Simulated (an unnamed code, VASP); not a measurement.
## WSe2 (2H-WSe2 monolayer): VASP beside the unnamed code

Wanted: the spread between two codes on one cell, functional and k mesh.

Main program and level: unnamed code; plane waves, with VASP 6.6.1 beside it; band structure at PBE with D3(BJ), band structure at PBE with D3(BJ), spin-orbit coupling and single point at PBE with D3(BJ).

## 1. Set-up

The cell holds 3 atoms: 1 W and 2 Se. Cell: a = 3.279 Å, b = 3.279 Å, c = 22.000 Å, α = 90.0°, β = 90.0°, γ = 120.0°. Vacuum lies along c.

## 2. The unnamed code: band structure, PBE with D3(BJ)

The unnamed code runs on its default PAW (the set named soft_2) files.

Levels along a path test the potential and the projectors away from the mesh points.

Contents of input.yaml:

```yaml
crystal:
  lattice:
    - [3.2786754056, 0.0, 0.0]
    - [-1.6393377028, 2.839416192, 0.0]
    - [0.0, 0.0, 22.0]
  atoms:
    - { symbol: W, position: [0.3333333333, 0.6666666667, 0.5] }
    - { symbol: Se, position: [0.6666666667, 0.3333333333, 0.423397475] }
    - { symbol: Se, position: [0.6666666667, 0.3333333333, 0.576602525] }
hamiltonian:
  xc: pbe
  pseudopotentials: { kind: paw }
  dispersion: d3bj
kpoints:
  mp_grid: { grid: [12, 12, 1] }
  band_path:
    path:
      - [0.0, 0.0, 0.0]
      - [0.03846, 0.0, 0.0]
      - [0.07692, 0.0, 0.0]
      - [0.15385, 0.0, 0.0]
      - [0.19231, 0.0, 0.0]
      - [0.26923, 0.0, 0.0]
      - [0.30769, 0.0, 0.0]
      - [0.34615, 0.0, 0.0]
      - [0.42308, 0.0, 0.0]
      - [0.46154, 0.0, 0.0]
      - [0.5, 0.0, 0.0]
      - [0.48718, 0.02564, 0.0]
      - [0.47436, 0.05128, 0.0]
      - [0.44872, 0.10256, 0.0]
      - [0.4359, 0.12821, 0.0]
      - [0.41026, 0.17949, 0.0]
      - [0.39744, 0.20513, 0.0]
      - [0.37179, 0.25641, 0.0]
      - [0.35897, 0.28205, 0.0]
      - [0.34615, 0.30769, 0.0]
      - [0.33333, 0.33333, 0.0]
      - [0.30769, 0.30769, 0.0]
      - [0.25641, 0.25641, 0.0]
      - [0.23077, 0.23077, 0.0]
      - [0.20513, 0.20513, 0.0]
      - [0.17949, 0.17949, 0.0]
      - [0.15385, 0.15385, 0.0]
      - [0.12821, 0.12821, 0.0]
      - [0.07692, 0.07692, 0.0]
      - [0.05128, 0.05128, 0.0]
      - [0.0, 0.0, 0.0]
    npoints: 1
scf:
  occupations: { method: gaussian, width: 0.03 }
  n_extra_bands: 7
efield:
  axis: 3
  dipole_correction: true
  ramp_width: 0.04
output:
  forces: true
  eigenvalues: true
```

The run is started by

```
dft run input.yaml --threads 4 --pin off --max-ram 9216MiB --backend cpu --events-out ev --progress --plain --runs-dir out
```

Numbers of over 12 decimals in the logs are rounded to 6 here.

The program printed:

```text
scf.n_extra_bands = 7 over 23 filled bands (N_el = 46.0): the run solves 30 bands
Engine: dft, aarch64-unknown-linux-gnu
Pseudopotentials: kind: paw
Pseudopotential: W, paw, valence charge 14, recommended cutoff 420 eV (normal), W.paw
Pseudopotential: Se, paw, valence charge 16, recommended cutoff 420 eV (normal), Se.paw
Functional definition: PBE
  parameter kappa = 0.804
  parameter beta = 0.066725
  exchange = pbe_x(kappa = kappa, mu = beta*pi^2/3)
  correlation = pbe_c(beta = beta)
Crystal: 3 atoms, lattice volume = 204.810 Å³
Basis set: ecut = 420 eV, 4069 PW (Γ), exchange–correlation on 48×48×300 points (8 copies of the dense FFT grid, shifted against one another)
Bands: 30, of which v1, the nominal top of the filled ones, is band 23 counted from 1 (22 counted from 0)
Symmetry: 6 space group operations
k-points: 19 of 144 (time reversal used)
Non-local potential: W, projectors of the file, l = 0: 3, l = 1: 2, l = 2: 2, l = 3: 1
Non-local potential: Se, projectors of the file, l = 0: 2, l = 1: 2, l = 2: 3, l = 3: 1
PAW form: soft (Blöchl's): semilocal exchange-correlation on the pseudo side does not see the compensation charge
PAW one-centre angular grid: W, 590 points (default); XC on 64 Gauss nodes
PAW one-centre angular grid: Se, 590 points (default); XC on 64 Gauss nodes
Initial density: superposition of atomic densities (neutral atoms: chi_scale 0, normalization atom), corrected by the library's trained network
Initial wavefunctions: pseudopotential atomic-orbital guess
Functional: x = pbe(κ = 0.804, μ = 0.219515), c = pbe(β = 0.066725)
SCF iter   1: F=—  HF=-21325.654802 eV  |F-HF|=—  |Δ(HF+E_count)|=         —  Δρ=2.58e-3  dr2=4.89e-3  ethr=1.77e-3  p=0.000 e·Å  D=9.29e-14 V/Å  ΔV_dip=-0.00 eV  dr2_dipole=5.29e-9  V_vac-E_F(+/−)=4.26/4.26 eV  ⟨swp⟩=9.7  Hψ=2907  notcnv=0  defer=1
efield: sawtooth ramp at fractional position 0.9800 (placed from the atoms, in the widest stretch of the axis that holds none; the zero of the levels goes with the place), width 0.0400; the density the first Hamiltonian is built on has a dipole p = 0.000 e·Å; the dipole correction subtracts the counter field D = 9.29e-14 V/Å, which shifts the + side's vacuum level by -0.00 eV against the − side's; the planar-averaged density in the ramp window peaks in size at 1.5e-5 e/Å³
preconditioner: auto → none  [insulator: Δε(μ)=1.661 eV  Ē_g=9.747 eV  σ=0.030 eV  W_gap=1.00  n_scr=14 (ndim 8)  ℏωp=11.0 eV  f_vac=0.688  D(μ)=0.00/eV (n_scr^D=0)  ε∞_Penn≈2.3]
SCF iter   2: F=—  HF=-21325.659536 eV  |F-HF|=—  |Δ(HF+E_count)|=   4.73e-3  Δρ=1.48e-3  dr2=5.35e-3  ethr=1.06e-5  p=-0.000 e·Å  D=-4.83e-5 V/Å  ΔV_dip=0.00 eV  dr2_dipole=2.19e-7  V_vac-E_F(+/−)=4.19/4.19 eV  ⟨swp⟩=2.6  Hψ=1055  notcnv=0  defer=49
SCF iter   3: F=—  HF=-21325.661657 eV  |F-HF|=—  |Δ(HF+E_count)|=   2.12e-3  Δρ=1.32e-3  dr2=9.87e-3  ethr=1.06e-5  p=0.000 e·Å  D=1.82e-4 V/Å  ΔV_dip=-0.00 eV  dr2_dipole=2.40e-6  V_vac-E_F(+/−)=4.29/4.30 eV  ⟨swp⟩=2.0  Hψ=740  notcnv=0  defer=49
SCF iter   4: F=—  HF=-21325.660578 eV  |F-HF|=—  |Δ(HF+E_count)|=   1.08e-3  Δρ=7.40e-4  dr2=5.24e-4  ethr=1.06e-5  p=-0.000 e·Å  D=-1.23e-4 V/Å  ΔV_dip=0.00 eV  dr2_dipole=1.02e-6  V_vac-E_F(+/−)=4.24/4.24 eV  ⟨swp⟩=2.0  Hψ=711  notcnv=0  defer=49
SCF iter   5: F=—  HF=-21325.661299 eV  |F-HF|=—  |Δ(HF+E_count)|=   7.20e-4  Δρ=1.74e-4  dr2=7.26e-4  ethr=1.14e-6  p=0.002 e·Å  D=1.65e-3 V/Å  ΔV_dip=-0.04 eV  dr2_dipole=1.97e-4  V_vac-E_F(+/−)=4.21/4.24 eV  ⟨swp⟩=2.1  Hψ=736  notcnv=0  defer=49
SCF iter   6: F=—  HF=-21325.661226 eV  |F-HF|=—  |Δ(HF+E_count)|=   7.23e-5  Δρ=4.50e-5  dr2=9.95e-6  ethr=1.14e-6  p=-0.000 e·Å  D=-1.51e-4 V/Å  ΔV_dip=0.00 eV  dr2_dipole=1.25e-6  V_vac-E_F(+/−)=4.23/4.22 eV  ⟨swp⟩=2.0  Hψ=575  notcnv=0  defer=49
SCF iter   7: F=—  HF=-21325.661191 eV  |F-HF|=—  |Δ(HF+E_count)|=   3.53e-5  Δρ=2.05e-5  dr2=6.62e-7  ethr=2.16e-8  p=-0.000 e·Å  D=-1.76e-5 V/Å  ΔV_dip=0.00 eV  dr2_dipole=3.84e-8  V_vac-E_F(+/−)=4.23/4.23 eV  ⟨swp⟩=2.0  Hψ=665  notcnv=0  defer=49
SCF iter   8: F=—  HF=-21325.661191 eV  |F-HF|=—  |Δ(HF+E_count)|=   3.02e-7  Δρ=4.32e-6  dr2=1.86e-7  ethr=1.44e-9  p=0.000 e·Å  D=9.25e-6 V/Å  ΔV_dip=-0.00 eV  dr2_dipole=3.18e-8  V_vac-E_F(+/−)=4.23/4.23 eV  ⟨swp⟩=2.6  Hψ=1030  notcnv=0  defer=49
SCF iter   9: F=-21325.661191 eV  HF=-21325.661191 eV  |F-HF|=2.24e-8  |Δ(HF+E_count)|=   3.22e-8  Δρ=1.79e-6  dr2=1.73e-8  ethr=2.17e-10  p=0.000 e·Å  D=3.14e-6 V/Å  ΔV_dip=-0.00 eV  dr2_dipole=2.93e-9  V_vac-E_F(+/−)=4.23/4.23 eV  ⟨swp⟩=12.3  Hψ=2499  notcnv=0
SCF 1 converged in 9 iterations: F = -21325.661191 eV  dr2 = 1.73e-8
  greatest PAW one-centre occupation: 1.000 electrons in one spin orbital (limit 2), on the Se atom at site 2 (counted from 0), in its partial waves of l = 2
NSCF: frozen V_eff on 31 k-points
efield: sawtooth ramp at fractional position 0.9800 (kept from the solve that this one continues, or follows in the run), width 0.0400; the density the first Hamiltonian is built on has a dipole p = 0.000 e·Å; the dipole correction subtracts the counter field D = 3.14e-6 V/Å, which shifts the + side's vacuum level by -0.00 eV against the − side's; the planar-averaged density in the ramp window peaks in size at 1.2e-5 e/Å³
SCF converged after 9 iterations
Free energy (F): -21325.661191 eV
Harris-Foulkes:  -21325.661191 eV  (|F-HF|=2.24e-8)
Internal energy: -21325.661191 eV  (E = F + TS)
E sigma→0 (E₀):  -21325.661191 eV
Fermi energy:    1.029442 eV
Dipole field:    D = -0.000069 V/Å  (p = -0.000078 e·Å, saw-weighted, corrected)
Work function:   Φ+ = 4.2286 eV   Φ− = 4.2271 eV
Levels:          The Fermi level and band energies are counted from a zero that moves with the ramp; work functions are not
--- Per-component energies (eV) ---
  E_band       = -1413.487627
  E_kinetic    = 689.279843
  E_local      = -49426.854552  (includes V_loc(G=0)·N_el)
  E_nonlocal   = -1189.951189
  E_hartree    = 24319.211150
  E_xc         = -476.311872
  E_vxc        = -436.452938  (∫ρ·V_xc dr)
  E_paw        = -12385.546184  (= ΣΔE_a)
  E_vpaw       = 312.067683  (= ΣTr[D̂ρ^β])
  E_aug_tail   = -0.001259  (compensation charges beyond the density's cutoff)
  E_efield     = 0.000000  (sawtooth field / dipole correction)
  E_vefield    = 0.000000  (∫n·V_field dr)
  E_ewald      = 17145.529806
  E_disp       = -1.016936  (pairwise vdW)
  E_smearing   = -0.000000  (= −TS)
  E_closure    = 0.000000  (closes the sum)
  Σ components = -21325.661191   (vs F -21325.661191, Δ=0.00e0)
--- Forces (eV/Å), atoms counted from 1 ---
  atom   1  W      0.00000000    -0.00000000     0.00003054
  atom   2  Se    -0.00000000     0.00000000    -0.03504973
  atom   3  Se     0.00000000     0.00000000     0.03503428
  max |Σ_I F_I| component: 1.51e-5 eV/Å
--- Band table (eV; the first three rows and the last of 19) ---
  k-point 0: bands = [... 19 lower, -2.0772, -0.9499, -0.9499, -0.2395, 3.2176, 3.2176, 3.3682, 3.3682, ... 3 higher]
  k-point 1: bands = [... 19 lower, -1.9835, -1.1305, -0.9423, -0.2616, 2.8992, 2.9717, 3.2307, 3.3988, ... 3 higher]
  k-point 2: bands = [... 19 lower, -1.6979, -1.5521, -1.1327, -0.4145, 2.2862, 2.7734, 2.9227, 3.8011, ... 3 higher]
  k-point 18: bands = [... 19 lower, -3.5428, -3.1415, -2.2108, 0.2052, 1.9017, 2.9750, 3.7486, 5.2392, ... 3 higher]
```

Run time: 7.7 s. Hardware: 4 threads of Arm Neoverse N1, shared host; peak memory 0.51 GiB.

## 3. VASP: band structure, PBE with D3(BJ)

The same cell, functional, mesh and smearing now go to VASP, with its own data sets and cutoff.

Lines of VASP's logs that name or quote its potential files are left out.

Contents of INCAR:

```
SYSTEM = WSe2
PREC = Normal
ENCUT = 350
EDIFF = 1E-06
NELM = 120
ISMEAR = 0
SIGMA = 0.03
LREAL = .FALSE.
ALGO = Fast
GGA = PE
IVDW = 12
NBANDS = 15
LASPH = .TRUE.
LORBIT = 11
LWAVE = .FALSE.
LCHARG = .TRUE.
IDIPOL = 3
LDIPOL = .TRUE.
DIPOL = 0.5 0.5 0.5
LVHAR = .TRUE.
LVACPOTAV = .TRUE.
NEDOS = 1500
LELF = .TRUE.
```

Contents of POSCAR:

```
WSe2
1.0
    3.2786754056      0.0000000000      0.0000000000
   -1.6393377028      2.8394161920      0.0000000000
    0.0000000000      0.0000000000     22.0000000000
W Se
1 2
Direct
    0.3333333333      0.6666666667      0.5000000000
    0.6666666667      0.3333333333      0.4233974750
    0.6666666667      0.3333333333      0.5766025250
```

Contents of KPOINTS:

```
Automatic mesh
0
Gamma
12 12 1
0 0 0
```

Contents of KPOINTS_OPT:

```
Line mode
14
Line-mode
Reciprocal
  0.00000000   0.00000000   0.00000000 GAMMA
  0.50000000   0.00000000   0.00000000 M

  0.50000000   0.00000000   0.00000000 M
  0.33333333   0.33333333   0.00000000 K

  0.33333333   0.33333333   0.00000000 K
  0.00000000   0.00000000   0.00000000 GAMMA
```

PAW data sets: W and Se (PBE family, release 64).

The run is started by

```
mpirun -np 4 vasp_std
```

The program printed:

```text
[banner, memory and clock lines left out]
running    4 mpi-ranks, on    1 nodes
 distrk:  each k-point on    4 cores,    1 groups
 distr:  one band on    1 cores,    4 groups

 POSCAR found type information on POSCAR W Se
 POSCAR found :  2 types and       3 ions
 LDA part: xc-table for (Slater+PW92), standard interpolation
|                                                                             |
|           W    W    AA    RRRRR   N    N  II  N    N   GGGG   !!!           |
|           W    W   A  A   R    R  NN   N  II  NN   N  G    G  !!!           |
|           W    W  A    A  R    R  N N  N  II  N N  N  G       !!!           |
|           W WW W  AAAAAA  RRRRR   N  N N  II  N  N N  G  GGG   !            |
|           WW  WW  A    A  R   R   N   NN  II  N   NN  G    G                |
|           W    W  A    A  R    R  N    N  II  N    N   GGGG   !!!           |
|                                                                             |
|     The number of bands has been changed from the values supplied in        |
|     The orbitals not found in the WAVECAR file will be initialized with     |
|     random numbers, which is usually adequate. For correlated               |
|     calculations, however, you should redo the groundstate calculation.     |
|     I found NBANDS = 15. Now, NBANDS = 16.                                  |
|                                                                             |

 POSCAR, INCAR and KPOINTS ok, starting setup
 FFT: planning ... GRIDC
 FFT: planning ... GRID_SOFT
 FFT: planning ... GRID
 WAVECAR not read
 entering main loop
       N       E                     dE             d eps       ncg     rms          rms(c)
DAV:   1     0.102205007945E+03    0.10221E+03   -0.49362E+03   608   0.606E+02
DAV:   2    -0.111487286186E+02   -0.11335E+03   -0.10431E+03   872   0.145E+02
DAV:   3    -0.224976186920E+02   -0.11349E+02   -0.11239E+02   872   0.549E+01
DAV:   4    -0.226941366368E+02   -0.19652E+00   -0.19588E+00   720   0.877E+00
DAV:   5    -0.226976944165E+02   -0.35578E-02   -0.35571E-02   864   0.104E+00    0.224E+01
RMM:   6    -0.218788920534E+02    0.81880E+00   -0.18206E+00   680   0.668E+00    0.816E+00
RMM:   7    -0.216968656692E+02    0.18203E+00   -0.54325E-01   683   0.427E+00    0.562E+00
RMM:   8    -0.216640232928E+02    0.32842E-01   -0.29216E-01   730   0.296E+00    0.949E-01
RMM:   9    -0.216604796366E+02    0.35437E-02   -0.33889E-02   718   0.161E+00    0.120E+00
RMM:  10    -0.216604502472E+02    0.29389E-04   -0.74017E-03   746   0.374E-01    0.963E-01
RMM:  11    -0.216601756734E+02    0.27457E-03   -0.19875E-03   766   0.233E-01    0.482E-01
RMM:  12    -0.216600269471E+02    0.14873E-03   -0.51656E-04   766   0.117E-01    0.221E-01
RMM:  13    -0.216601202655E+02   -0.93318E-04   -0.17199E-04   781   0.611E-02    0.725E-02
RMM:  14    -0.216605207162E+02   -0.40045E-03   -0.14002E-04   770   0.539E-02    0.787E-02
RMM:  15    -0.216605928405E+02   -0.72124E-04   -0.28733E-05   791   0.229E-02    0.783E-02
RMM:  16    -0.216607034853E+02   -0.11064E-03   -0.12844E-05   734   0.151E-02    0.259E-02
RMM:  17    -0.216607413984E+02   -0.37913E-04   -0.34150E-06   630   0.832E-03    0.167E-02
RMM:  18    -0.216607706287E+02   -0.29230E-04   -0.19335E-06   626   0.518E-03    0.351E-03
RMM:  19    -0.216607723212E+02   -0.16925E-05   -0.36641E-07   487   0.250E-03    0.273E-03
RMM:  20    -0.216607741278E+02   -0.18066E-05   -0.11826E-07   432   0.168E-03    0.418E-03
RMM:  21    -0.216607745496E+02   -0.42180E-06   -0.31380E-08   318   0.115E-03
|                                                                             |
|           W    W    AA    RRRRR   N    N  II  N    N   GGGG   !!!           |
|           W    W   A  A   R    R  NN   N  II  NN   N  G    G  !!!           |
|           W    W  A    A  R    R  N N  N  II  N N  N  G       !!!           |
|           W WW W  AAAAAA  RRRRR   N  N N  II  N  N N  G  GGG   !            |
|           WW  WW  A    A  R   R   N   NN  II  N   NN  G    G                |
|           W    W  A    A  R    R  N    N  II  N    N   GGGG   !!!           |
|                                                                             |
|     Did not find any points to average over, which means that no vacuum     |
|     field-free region was found. Please increase the size of  your cell     |
|     in the dimension of the dipole correction to obtain accurate            |
|     workfunction values.                                                    |
|                                                                             |

   1 F= -.22677603E+02 E0= -.22677603E+02  d E =-.234426E-11
 Start KPOINTS_OPT (optional k-point list driver)
k-point batch [1-19\42]
       N       E                     dE             ncg
DAV:   1    -0.260388994380E+03   -0.61906E+04      616
DAV:   2    -0.228596617841E+04   -0.20256E+04      904
DAV:   3    -0.248948033580E+04   -0.20351E+03      840
DAV:   4    -0.249305072724E+04   -0.35704E+01      696
DAV:   5    -0.249312106203E+04   -0.70335E-01      800
DAV:   6    -0.249312355415E+04   -0.24921E-02      784
DAV:   7    -0.249312366471E+04   -0.11056E-03      872
DAV:   8    -0.249312366719E+04   -0.24789E-05      672
DAV:   9    -0.249312366736E+04   -0.17239E-06      592
[...]
k-point batch [39-42\42]
       N       E                     dE             ncg
DAV:   1     0.702802010221E+04   -0.17550E+03      128
DAV:   2     0.666996164860E+04   -0.35806E+03      176
DAV:   3     0.662433562031E+04   -0.45626E+02      176
DAV:   4     0.662325579076E+04   -0.10798E+01      160
DAV:   5     0.662323401261E+04   -0.21778E-01      160
DAV:   6     0.662323325517E+04   -0.75744E-03      144
DAV:   7     0.662323323607E+04   -0.19103E-04      192
DAV:   8     0.662323323494E+04   -0.11311E-05      120
DAV:   9     0.662323323486E+04   -0.74634E-07      136
```

OUTCAR, selected parts (step 3):

```text
ion  position               nearest neighbor table
   1  0.333  0.667  0.500-   2 2.53   3 2.53   2 2.53   3 2.53   2 2.53   3 2.53
   2  0.667  0.333  0.423-   1 2.53   1 2.53   1 2.53
   3  0.667  0.333  0.577-   1 2.53   1 2.53   1 2.53

  LATTYP: Found a hexagonal cell.
 ALAT       =     3.2786754056
 C/A-ratio  =     6.7100268488

 Subroutine GETGRP returns: Found 12 space group operations
 (whereof 12 operations were pure point group operations)

The static configuration has the point symmetry D_3h.

 Found     19 irreducible k-points:

   k-points           NKPTS =     19   k-points in BZ     NKDIM =     19   number of bands    NBANDS=     16

   dimension x,y,z NGX =    16 NGY =   16 NGZ =  108
   dimension x,y,z NGXF=    32 NGYF=   32 NGZF=  216

   ENCUT  =  350.0 eV  25.72 Ry    5.07 a.u.   5.00  5.00 33.56*2*pi/ulx,y,z

   NELECT =      18.0000    total number of electrons

 k-points in reciprocal lattice and weights: Automatic mesh
   0.00000000  0.00000000  0.00000000       0.007
   0.08333333 -0.00000000  0.00000000       0.042
   0.16666667  0.00000000  0.00000000       0.042
   0.25000000  0.00000000  0.00000000       0.042
   0.33333333  0.00000000  0.00000000       0.042
   0.41666667  0.00000000  0.00000000       0.042
   0.50000000  0.00000000  0.00000000       0.021
   0.08333333  0.08333333  0.00000000       0.042
   0.16666667  0.08333333  0.00000000       0.083
[...]
0.33333333  0.25000000  0.00000000       0.083
   0.33333333  0.33333333  0.00000000       0.014

 dipolmoment           0.000000      0.000000      0.000000 electrons x Angstroem

 average (electrostatic) potential at core
       1 -47.8075       2 -60.3246       3 -60.3246

 E-fermi :  -1.9424

 k-point     1 :       0.0000    0.0000    0.0000
  band No.  band energies     occupation
    ...
      5      -4.3621      2.00000
      6      -4.3392      2.00000
      7      -3.2247      2.00000
      8      -3.2247      2.00000
      9      -2.5216      2.00000
     10       0.9490      0.00000
     11       0.9490      0.00000
     12       1.1003      0.00000
     13       1.1003      0.00000
     14       2.2084      0.00000
    ...

 k-point     2 :       0.0833   -0.0000    0.0000
  band No.  band energies     occupation
    ...
      5      -4.5545      2.00000
      6      -4.2587      2.00000
      7      -3.4045      2.00000
      8      -3.2127      2.00000
      9      -2.5437      2.00000
     10       0.6286      0.00000
     11       0.6976      0.00000
     12       0.9617      0.00000
     13       1.1276      0.00000
     14       2.5139      0.00000
    ...

 k-point     3 :       0.1667    0.0000    0.0000
  band No.  band energies     occupation
    ...
      5      -5.0562      2.00000
      6      -3.9723      2.00000
      7      -3.8248      2.00000
      8      -3.3967      2.00000
      9      -2.6957      2.00000
     10       0.0111      0.00000
     11       0.4895      0.00000
     12       0.6496      0.00000
     13       1.5235      0.00000
     14       2.9586      0.00000
    ...

 Edisp (eV)   -1.01683

  Total       0.00022     0.00022    -0.09779     0.00000     0.00000    -0.00000
  in kB       0.00171     0.00171    -0.76502     0.00000     0.00000    -0.00000
  external pressure =       -0.25 kB  Pullay stress =        0.00 kB

  energy-cutoff  :      350.00
  volume of cell :      204.81
      direct lattice vectors                 reciprocal lattice vectors
     3.278675406  0.000000000  0.000000000     0.305001220  0.176092537  0.000000000
    -1.639337703  2.839416192  0.000000000     0.000000000  0.352185073  0.000000000
     0.000000000  0.000000000 22.000000000     0.000000000  0.000000000  0.045454545

 POSITION                                       TOTAL-FORCE (eV/Angst)
 -----------------------------------------------------------------------------------
     -0.00000      1.89294     11.00000         0.000000      0.000000      0.000000
      1.63934      0.94647      9.31474        -0.000000     -0.000000      0.008614
      1.63934      0.94647     12.68526        -0.000000      0.000000     -0.008614
 -----------------------------------------------------------------------------------
    total drift:                                0.000001     -0.000001      0.000000

  FREE ENERGIE OF THE ION-ELECTRON SYSTEM (eV)
  ---------------------------------------------------
  free  energy   TOTEN  =       -22.6776034554 eV

  energy  without entropy=      -22.6776034554  energy(sigma->0) =      -22.67760346

 vacuum level on the upper side and lower side of the slab         2.989         2.989

 total charge
# of ion       s       p       d       tot
------------------------------------------
    1        0.537   0.624   4.200   5.361
    2        1.475   2.352   0.068   3.895
    3        1.475   2.352   0.068   3.895
--------------------------------------------------
tot          3.487   5.327   4.336  13.150

[... 3 further parts left out ...]
```

This run has no spin polarisation, so a moment on W, if there is one, isn't seen. The data set W keeps the semicore shell frozen, which is cheaper and a little less accurate.

[end of part 1 of 2]

[Lines on the potential files, build, host, timing and source positions are cut from VASP's logs without a mark.]

[Logs are printed without paths, hosts, clocks, repeated set-up lines and the standing remarks that a program may print on its own settings, such as how far it seeks lower states.]

[Hosts, paths, dates, database ids (printed as entryN), source tags and the programs' standing remarks are cut or masked in the printed files.]
